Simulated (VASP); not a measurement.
Set up this calculation in VASP 6.6.1, as the native input.

| Item | Value |
| --- | --- |
| Task | relaxation of cell and atoms |
| Functional | PBE |
| Potentials or basis | VASP PAW PBE potentials, release 64 (Ta_pv, N, O) |
| Cutoff | 600 eV |
| k mesh | 10 × 10 × 10 |
| Occupations | methfessel-paxton, width 0.2 eV |
| Spin | no spin polarisation |
| Further INCAR settings | ALGO = Normal; EDIFF = 1e-07; IBRION = 2; EDIFFG = -0.01; NSW = 40; ISIF = 3 |

The structure of Ta4NO3 (a cell with a defect) lies in POSCAR:

```
Ta4NO3
1.0
    4.4000000000      0.0000000000      0.0000000000
    0.0000000000      4.4000000000      0.0000000000
    0.0000000000      0.0000000000      4.4000000000
Ta N O
4 1 3
Direct
    0.0000000000      0.0000000000      0.0000000000
    0.0000000000      0.5000000000      0.5000000000
    0.5000000000      0.0000000000      0.5000000000
    0.5000000000      0.5000000000      0.0000000000
    0.5000000000      0.5000000000      0.5000000000
    0.5000000000      0.0000000000      0.0000000000
    0.0000000000      0.5000000000      0.0000000000
    0.0000000000      0.0000000000      0.5000000000
```

The cell was built by a generator and needn't be a form met in nature.

These files were run (other wordings do the same):

INCAR

```
PREC     = Accurate       # precision mode
ENCUT    = 600            # plane-wave cutoff, eV
EDIFF    = 1E-7           # SCF threshold, eV
ISMEAR   = 1              # smearing method
SIGMA    = 0.2            # smearing width, eV
LREAL    = F              # projectors in reciprocal space
LASPH    = T              # aspherical terms in the spheres
NELM     = 100            # most SCF steps
ALGO     = Normal         # electronic algorithm
ISIF     = 3              # what is computed and relaxed
LWAVE    = F              # write WAVECAR
LCHARG   = F              # write CHGCAR
GGA      = PE             # functional
IBRION   = 2              # ionic algorithm
NSW      = 40             # ionic steps
EDIFFG   = -0.01          # ionic threshold
KPAR     = 4
```

KPOINTS

```
Automatic mesh
0
Gamma
  10 10 10
```

Potentials or basis: VASP PAW PBE potentials, release 64 (Ta_pv, N, O).

The run is started by

```sh
$ cat potpaw_PBE.64/Ta_pv/POTCAR potpaw_PBE.64/N/POTCAR potpaw_PBE.64/O/POTCAR > POTCAR
$ mpirun -np 4 vasp_std > vasp.out
```

Results of the run:

The relaxed volume is 11.25 Å³/atom, the relaxed cell is a = 4.482 Å, b = 4.482 Å, c = 4.482 Å, α = 90.00°, β = 90.00°, γ = 90.00° and the space group after relaxing (to 0.05 Å) is Pm-3m (No. 221). The energy gained by relaxing is 28.7 meV/atom. The ionic steps are 4. The pressure after relaxing is 0.0 GPa and the band gap on the k mesh is none (metal or under the smearing width).

Caveat: an odd number of electrons without spin polarisation forces a metal; a magnetic or distorted state may lie lower.

Wall time 5.3 min on 4 MPI ranks on Intel(R) Xeon(R) Platinum 8175M CPU @ 2.50GHz (Skylake/Cascade Lake) (shared host), peak memory 0.35 GiB a rank.
